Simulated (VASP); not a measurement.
# Si2Hg5PdO7 (a cell with a defect) in VASP: single point with PBE

Aim: the single point of Si2Hg5PdO7 (a cell with a defect) with PBE.

All numbers are computed with VASP 6.6.1; they aren't measurements. Logs are shortened: lines on timing, memory, paths and dates and some standing lists are left out, and cuts for length are marked.

**1. Starting point**

The cell holds a defect, 15 atoms: a = 6.889 Å, b = 6.896 Å, c = 5.843 Å, α = 73.87°, β = 73.28°, γ = 66.76°.

The cell was built by a generator and needn't be a form met in nature.

**2. Single point, PBE**

INCAR

```
ALGO = Fast
EDIFF = 1E-7
ENCUT = 520
GGA = PE
ISIF = 2
ISMEAR = -1
LASPH = T
LCHARG = F
LREAL = Auto
LWAVE = F
NBANDS = 73
NELM = 100
PREC = Accurate
SIGMA = 0.1
```

KPOINTS

```
k-points
0
Gamma
  3 3 4
```

POSCAR

```
Si2Hg5PdO7
1.0
    5.7525830000      3.7893440000      0.0835890000
    5.7564680000     -3.7952920000      0.1199940000
    2.0752770000      0.0252650000     -5.4621180000
Hg Pd Si O
5 1 2 7
Direct
    0.1044090000      0.1327260000      0.9368330000
    0.8804350000      0.8766780000      0.0502800000
    0.3741820000      0.8898610000      0.4272480000
    0.6384570000      0.1254130000      0.5765880000
    0.8735440000      0.3871040000      0.4266450000
    0.1029060000      0.6702660000      0.5655460000
    0.6516620000      0.6424210000      0.8818320000
    0.3659610000      0.3317290000      0.1331300000
    0.3022900000      0.3286900000      0.8839330000
    0.7225580000      0.7005320000      0.0947000000
    0.4987630000      0.1599240000      0.2973540000
    0.8694330000      0.5372000000      0.7230040000
    0.5234510000      0.8356970000      0.7351160000
    0.1192470000      0.4816510000      0.2684680000
    0.5221890000      0.4740520000      0.0108070000
```

Potentials or basis: VASP PAW PBE potentials, release 64 (Hg, Pd, Si, O).

On the command line:

```bash
> cat potpaw_PBE.64/Hg/POTCAR potpaw_PBE.64/Pd/POTCAR potpaw_PBE.64/Si/POTCAR potpaw_PBE.64/O/POTCAR > POTCAR
> mpirun -np 1 vasp_std > vasp.out
```

OUTCAR:

```text
EDIFF = 1E-7
   ENCUT = 520
   GGA = PE
   ISIF = 2
   ISMEAR = -1
   LASPH = T
   LREAL = Auto
   NELM = 100
   PREC = Accurate

 ion  position               nearest neighbor table
   1  0.104  0.133  0.937-   9 2.18   2 2.62  12 2.76   8 3.23   5 3.43   5 3.48   3 3.50   3 3.52
                             4 3.66
   2  0.880  0.877  0.050-  10 1.85   1 2.62  14 2.74  11 2.85   7 3.14   6 3.23   4 3.34   6 3.46
                             5 3.49   3 3.53   4 3.59
   3  0.374  0.890  0.427-  13 2.20  11 2.21   6 2.67  10 2.74   8 3.04   4 3.28   7 3.38   1 3.50
                             1 3.52   2 3.53   5 3.78   5 3.80
   4  0.638  0.125  0.577-  11 2.04  13 2.30   9 2.65   5 2.69   3 3.28   7 3.29   8 3.30   2 3.34
                             6 3.49   2 3.59   1 3.66
   5  0.874  0.387  0.427-  14 1.94  12 2.24  10 2.56   4 2.69   8 3.25   7 3.26   6 3.32   1 3.43
                             1 3.48   2 3.49   3 3.78   3 3.80
   6  0.103  0.670  0.566-  12 2.03  14 2.40   3 2.67   7 3.18   2 3.23   5 3.32   2 3.46   4 3.49

   7  0.652  0.642  0.882-  13 1.47  12 1.53  15 1.63  10 1.65   2 3.14   6 3.18   5 3.26   4 3.29
                             3 3.38
   8  0.366  0.332  0.133-  11 1.48  15 1.62   9 1.64  14 1.70   3 3.04   1 3.23   5 3.25   4 3.30

   9  0.302  0.329  0.884-   8 1.64   1 2.18   4 2.65
  10  0.723  0.701  0.095-   7 1.65   2 1.85   5 2.56   3 2.74
  11  0.499  0.160  0.297-   8 1.48   4 2.04   3 2.21   2 2.85
  12  0.869  0.537  0.723-   7 1.53   6 2.03   5 2.24   1 2.76
  13  0.523  0.836  0.735-   7 1.47   3 2.20   4 2.30
  14  0.119  0.482  0.268-   8 1.70   5 1.94   6 2.40   2 2.74
  15  0.522  0.474  0.011-   8 1.62   7 1.63

  Warning from LATTYP: Got some problem with cell dimensions!
  Tried to take original basis but could not verify dimensions!
  LATTYP: Found a triclinic cell.
 ALAT       =     6.8890003805
 B/A-ratio  =     1.1009905566
 C/A-ratio  =     0.8481822873
 COS(alpha) =     0.0086287136
 COS(beta)  =     0.2876128074
 COS(gamma) =     0.5495647966

  Lattice vectors:

 A1 = (  -5.7525830000,  -3.7893440000,  -0.0835890000)
 A2 = (   0.0038850000,  -7.5846360000,   0.0364050000)
 A3 = (  -2.0752770000,  -0.0252650000,   5.4621180000)

Analysis of symmetry for initial positions (statically):
=====================================================================
 Subroutine PRICEL returns:
 Original cell was already a primitive cell.

 Routine SETGRP: Setting up the symmetry group for a
 triclinic supercell.

 Subroutine GETGRP returns: Found  1 space group operations
 (whereof  1 operations were pure point group operations)
 out of a pool of  2 trial point group operations.

The static configuration has the point symmetry C_1 .

Analysis of symmetry for dynamics (positions and initial velocities):
=====================================================================
 Subroutine PRICEL returns:
 Original cell was already a primitive cell.

 Routine SETGRP: Setting up the symmetry group for a
 triclinic supercell.

 Subroutine GETGRP returns: Found  1 space group operations
 (whereof  1 operations were pure point group operations)
 out of a pool of  2 trial point group operations.

The dynamic configuration has the point symmetry C_1 .

 Subroutine INISYM returns: Found  1 space group operations
 (whereof  1 operations are pure point group operations),
 and found     1 'primitive' translations

----------------------------------------------------------------------------------------

                                     Primitive cell

  volume of cell :     239.9961

  direct lattice vectors                    reciprocal lattice vectors
     5.752583000  3.789344000  0.083589000     0.086365140  0.132050153  0.033424367
     5.756468000 -3.795292000  0.119994000     0.086251200 -0.131646935  0.032161347
     2.075277000  0.025265000 -5.462118000     0.003216482 -0.000871256 -0.181861125

  length of vectors
     6.889000381  6.896054217  5.843128100     0.161286604  0.160637907  0.181891653

  position of ions in fractional coordinates (direct lattice)
     0.104409000  0.132726000  0.936833000
     0.880435000  0.876678000  0.050280000
     0.374182000  0.889861000  0.427248000
     0.638457000  0.125413000  0.576588000
     0.873544000  0.387104000  0.426645000
     0.102906000  0.670266000  0.565546000
     0.651662000  0.642421000  0.881832000
     0.365961000  0.331729000  0.133130000
     0.302290000  0.328690000  0.883933000
     0.722558000  0.700532000  0.094700000
     0.498763000  0.159924000  0.297354000
     0.869433000  0.537200000  0.723004000
     0.523451000  0.835697000  0.735116000
     0.119247000  0.481651000  0.268468000
     0.522189000  0.474052000  0.010807000

  ion indices of the primitive-cell ions
   primitive index   ion index
                 1           1
                 2           2
                 3           3
                 4           4
                 5           5
                 6           6
                 7           7
                 8           8
                 9           9
                10          10
                11          11
                12          12
                13          13
                14          14
                15          15

----------------------------------------------------------------------------------------

 KPOINTS: k-points

Automatic generation of k-mesh.
 Grid dimensions read from file:
 generate k-points for:    3    3    4

 Generating k-lattice:

  Cartesian coordinates                     Fractional coordinates (reciprocal lattice)
     0.028788380  0.044016718  0.011141456     0.333333333 -0.000000000 -0.000000000
     0.028750400 -0.043882312  0.010720449    -0.000000000  0.333333333  0.000000000
     0.000804120 -0.000217814 -0.045465281     0.000000000  0.000000000  0.250000000

  Length of vectors
     0.053762201  0.053545969  0.045472913

  Shift w.r.t. Gamma in fractional coordinates (k-lattice)
     0.000000000  0.000000000  0.000000000

 Subroutine IBZKPT returns following result:
 ===========================================

 Found     19 irreducible k-points:

 Following reciprocal coordinates:
            Coordinates               Weight
  0.000000  0.000000  0.000000      1.000000
  0.333333  0.000000 -0.000000      2.000000
  0.000000  0.333333  0.000000      2.000000
  0.333333  0.333333 -0.000000      2.000000
 -0.333333  0.333333 -0.000000      2.000000
  0.000000  0.000000  0.250000      2.000000
[... 11 lines left out ...]
  0.333333  0.333333  0.500000      2.000000
 -0.333333  0.333333  0.500000      2.000000
   k-points           NKPTS =     19   k-points in BZ     NKDIM =     19   number of bands    NBANDS=     73
   number of dos      NEDOS =    301   number of ions     NIONS =     15
   total plane-waves  NPLWV = 139968
   dimension x,y,z NGX =    54 NGY =   54 NGZ =   48
   dimension x,y,z NGXF=   108 NGYF=  108 NGZF=   96
   ions per type =               5   1   2   7
   NGX,Y,Z   is equivalent  to a cutoff of  13.03, 13.02, 13.66 a.u.
   NGXF,Y,Z  is equivalent  to a cutoff of  26.06, 26.04, 27.31 a.u.
 SYSTEM =  unknown system
   PREC   = accura    normal or accurate (medium, high low for compatibility)
   ISTART =      0    job   : 0-new  1-cont  2-samecut
   ICHARG =      2    charge: 1-file 2-atom 10-const
   ISPIN  =      1    spin polarized calculation?
   LNONCOLLINEAR =      F non collinear calculations
   LSORBIT =      F    spin-orbit coupling
   LASPH  =      T    aspherical Exc in radial PAW
   ENCUT  =  520.0 eV  38.22 Ry    6.18 a.u.  12.81 12.82 10.86*2*pi/ulx,y,z
   NELM   =    100;   NELMIN=  2; NELMDL= -5     # of ELM steps
   EDIFF  = 0.1E-06   stopping-criterion for ELM
   LREAL  =      T    real-space projection
   EDIFFG = 0.1E-05   stopping-criterion for IOM
   NSW    =      0    number of steps for IOM
   IBRION =     -1    ionic relax: 0-MD 1-quasi-New 2-CG
   NFREE  =      0    steps in history (QN), initial steepest desc. (CG)
   ISIF   =      2    stress and relaxation
   ISYM   =      2    0-nonsym 1-usesym 2-fastsym
   POTIM  = 0.5000    time-step for ionic-motion
   TEBEG  =    0.0;   TEEND  =   0.0 temperature during run
   PSTRESS=    0.0 pullay stress
   NELECT =     120.0000    total number of electrons
   NUPDOWN=      -1.0000    fix difference up-down
   EMIN   =  10.00;   EMAX   =-10.00  energy-range for DOS
   EFERMI =   0.00;   METHOD = LEGACY
   ISMEAR =    -1;   SIGMA  =   0.10  broadening in eV -4-tet -1-fermi 0-gaus
   EFERMI_NEDOS =   21; number of points for ismear=-14 and -15
   IALGO  =     68    algorithm
   IMIX   =      4    mixing-type and parameters
     AMIX     =   0.40;   BMIX     =  1.00
     AMIX_MAG =   1.60;   BMIX_MAG =  1.00
  volume/ion in A,a.u.               =      16.00       107.97
  Fermi-wavevector in a.u.,A,eV,Ry     =   1.299373  2.455459 22.971669  1.688370
  Thomas-Fermi vector in A             =   2.430641
   LORBIT       =      0    0 simple, 1 ext, 2 COOP (PROOUT), +10 PAW based schemes
   GGA     = PE    functional components
   LHFCALC =     F    Hartree Fock is set to
   AEXX    =    0.0000 exact exchange contribution
   IVDW    =     0    specifies the selected vdW correction
   LEPSILON=     F    determine dielectric tensor
   LRPA    =     F    only Hartree local field effects (RPA)
 non-spin polarized calculation
 RMM-DIIS sequential band-by-band and
  energy-cutoff  :      520.00
  volume of cell :      240.00
 maximum number of plane-waves:      6482
 NGX is ok and might be reduce to    54
   NGX = 25   NGY = 25   NGZ = 21

 number of electron     120.0000004 magnetization

 Free energy of the ion-electron system (eV)
  ---------------------------------------------------
  ext. energy  EPLUGINS =         0.00000000
  ---------------------------------------------------
  free energy    TOTEN  =       -64.00872304 eV

  energy without entropy =      -63.92202913  energy(sigma->0) =      -63.96537608

 E-fermi :   2.6272     XC(G=0): -10.2283

 val. band max:        2.4625797812   @ k =   0.3333   0.3333   0.2500
 cond. band min:       2.7755619365   @ k =  -0.3333  -0.0000   0.2500
 fundamental gap:      0.3129821553
 Fermi energy:         2.6272428895

 k-point     1 :       0.0000    0.0000    0.0000
  band No.  band energies     occupation
      1     -18.1236      2.00000
      2     -17.5887      2.00000
      3     -16.4879      2.00000
      4     -16.4409      2.00000
      5     -16.0861      2.00000
      6     -16.0358      2.00000
[... 64 lines left out ...]
     71       9.4238      0.00000
     72      10.4182      0.00000

 k-point     2 :       0.3333    0.0000   -0.0000
  band No.  band energies     occupation
      1     -18.1001      2.00000
      2     -17.6144      2.00000
      3     -16.5509      2.00000
      4     -16.4004      2.00000
      5     -16.1138      2.00000
      6     -15.9780      2.00000
[... 64 lines left out ...]
     71       9.4392      0.00000
     72       9.7730      0.00000

 k-point     3 :       0.0000    0.3333    0.0000
  band No.  band energies     occupation
      1     -18.0804      2.00000
      2     -17.6547      2.00000
      3     -16.4720      2.00000
      4     -16.4406      2.00000
      5     -16.0860      2.00000
      6     -16.0314      2.00000
[... 1189 lines left out ...]
     71      10.0332      0.00000
     72      10.2840      0.00000

 k-point    19 :      -0.3333    0.3333    0.5000
  band No.  band energies     occupation
      1     -18.0693      2.00000
      2     -17.6209      2.00000
      3     -16.5724      2.00000
      4     -16.3924      2.00000
      5     -16.1237      2.00000
      6     -16.0001      2.00000
[... 64 lines left out ...]
     71       9.8133      0.00000
     72      10.3074      0.00000
 [bands above 72 left out]

------------------------ aborting loop because EDIFF is reached ----------------------------------------

  FORCE on cell =-STRESS in cart. coord.  units (eV):
  Direction    XX          YY          ZZ          XY          YZ          ZX
  --------------------------------------------------------------------------------------
  -------------------------------------------------------------------------------------
  Total       30.1743749     24.7827346     24.7294253      3.2757380     -7.9478067      0.3004871
  in kB      201.4394791    165.4457192    165.0898339     21.8683226    -53.0583332      2.0060056
  external PRESSURE =     177.3250107 kB  Pullay stress =       0.0000000 kB

 VOLUME and BASIS-vectors are now :
 -----------------------------------------------------------------------------
  energy-cutoff  :      520.00
  volume of cell :      240.00
      direct lattice vectors                 reciprocal lattice vectors
     5.752583000  3.789344000  0.083589000     0.086365140  0.132050153  0.033424367
     5.756468000 -3.795292000  0.119994000     0.086251200 -0.131646935  0.032161347
     2.075277000  0.025265000 -5.462118000     0.003216482 -0.000871256 -0.181861125

 POSITION                                       TOTAL-FORCE (eV/Angst)
 -----------------------------------------------------------------------------------
      3.30884     -0.08442     -5.09244        -0.317717      0.097130     -0.579736
     10.21569      0.01029     -0.09584         6.356561      0.180183      1.723713
      8.16163     -1.94858     -2.19562        -2.999007     -0.275656      0.489717
      5.59129      1.95792     -3.08097         3.211886      1.081951     -2.219850
      8.13889      1.85177     -2.21092        -4.925172     -0.156927     -1.371992
      5.62400     -2.13962     -3.00005         1.092028     -0.198952      0.372701
      9.27686      0.05348     -4.68511        -1.599198      3.018149     -6.058333
      4.29109      0.13111     -0.65678         0.872650     -7.318276      5.059141
      5.46545     -0.07966     -4.76344        -1.229929      0.912902      0.507889
      8.38569      0.08169     -0.37281        -5.281753     -0.397897     -2.074488
      4.40686      1.29054     -1.56330        -2.298742      4.459981     -2.110972
      9.59429      1.27402     -3.81200         0.286404      3.700678      1.528569
      9.34743     -1.16961     -3.87126         1.121279     -6.630555      3.188317
      4.01573     -1.36936     -1.39864         4.247592      1.879844      1.255860
      5.75523      0.17986      0.04150         1.463119     -0.352556      0.289463
 -----------------------------------------------------------------------------------
    total drift:                               -0.003776     -0.006973      0.005346

  FREE ENERGIE OF THE ION-ELECTRON SYSTEM (eV)
  ---------------------------------------------------
  free  energy   TOTEN  =       -64.0087230371 eV

  energy  without entropy=      -63.9220291294  energy(sigma->0) =      -63.96537608
```

Run time: 5.9 min. Hardware: 1 thread of Intel Xeon 6975P-C (Granite Rapids), shared host; peak memory 0.49 GiB.

What came out:

| Item | Value |
| --- | --- |
| Free energy | -64.0087 eV |
| Pressure | 17.7 GPa |
| Largest force | 8.939 eV/Å |
| Band gap on the k mesh | 0.31 eV, indirect (least direct gap 0.45 eV) |

Forces on the atoms (eV/Å):
```
Hg  -0.318  0.097 -0.580
Hg   6.357  0.180  1.724
Hg  -2.999 -0.276  0.490
Hg   3.212  1.082 -2.220
Hg  -4.925 -0.157 -1.372
Pd   1.092 -0.199  0.373
Si  -1.599  3.018 -6.058
Si   0.873 -7.318  5.059
O   -1.230  0.913  0.508
O   -5.282 -0.398 -2.074
O   -2.299  4.460 -2.111
O    0.286  3.701  1.529
O    1.121 -6.631  3.188
O    4.248  1.880  1.256
O    1.463 -0.353  0.289
```

Stress tensor (GPa, compression positive):
```
20.14  2.19  0.20
 2.19 16.54 -5.31
 0.20 -5.31 16.51
```

Caveat: so large a pressure means that the cell lies far from this level's equilibrium, or that cutoff or potentials fall short; spin-orbit coupling is left out, which moves the levels of the heavy elements.
